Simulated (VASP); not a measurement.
```cif
data_mo
_symmetry_space_group_name_H-M 'P 1'
_symmetry_Int_Tables_number 1
_cell_length_a 12.0000
_cell_length_b 12.0000
_cell_length_c 3.0252
_cell_angle_alpha 90.000
_cell_angle_beta 90.000
_cell_angle_gamma 90.000
_cell_volume 435.63
loop_
_atom_site_label
_atom_site_type_symbol
_atom_site_fract_x
_atom_site_fract_y
_atom_site_fract_z
_atom_site_occupancy
Mo1 Mo 0.41597 0.50000 0.00000 1
Mo2 Mo 0.58403 0.50000 0.50000 1
_calc_subject 'Constrained moments in zigzag Mo chain, bond 2.521 A'
_calc_method 'LDA, DFT+U (Mo d 2 eV), spin-polarised from an antiferromagnetic start; plane waves and PAW (Mo_sv) (and 3 further levels or steps)'
_calc_program 'VASP 6.6.1'
_calc_settings_of_one_run 'angle 180, PAW datasets (Mo_sv), PAW release LDA 64, 1×1×12 k-mesh, ENCUT 350 eV, ISMEAR 1, SIGMA 0.05 eV'
_calc_notes 'U on a cell of metallic elements alone is a test of sensitivity more than a model of the material.'
_calc_angle_asked_0_reached_0 '0.0 meV a magnetic atom'
_calc_angle_asked_60_reached_76 '-20.9 meV a magnetic atom'
_calc_angle_asked_120_reached_130 '-208.5 meV a magnetic atom'
_calc_angle_asked_180_reached_180 '-393.5 meV a magnetic atom'
```

Measured cost of this study's runs, whether or not they are used above (VASP, SCF, LDA+U, noncollinear, Mo, 2 atoms, k-mesh 1×1×12, cutoff 350 eV): 4 runs, 18 to 44 s each, on 4 MPI ranks of Intel Xeon 6975P-C (Granite Rapids), shared host.

[Lines on the potential files, build, host, timing and source positions are cut from VASP's logs without a mark.]

[Logs are printed without paths, hosts, clocks, repeated set-up lines and the standing remarks that a program may print on its own settings, such as how far it seeks lower states.]

[Hosts, paths, dates, database ids (printed as entryN), source tags and the programs' standing remarks are cut or masked in the printed files.]

[Runs that stopped without an error message from VASP are left out.]

[In band tables of VASP the shares of atoms and orbitals are scaled to a sum of 1 inside the atoms' spheres.]
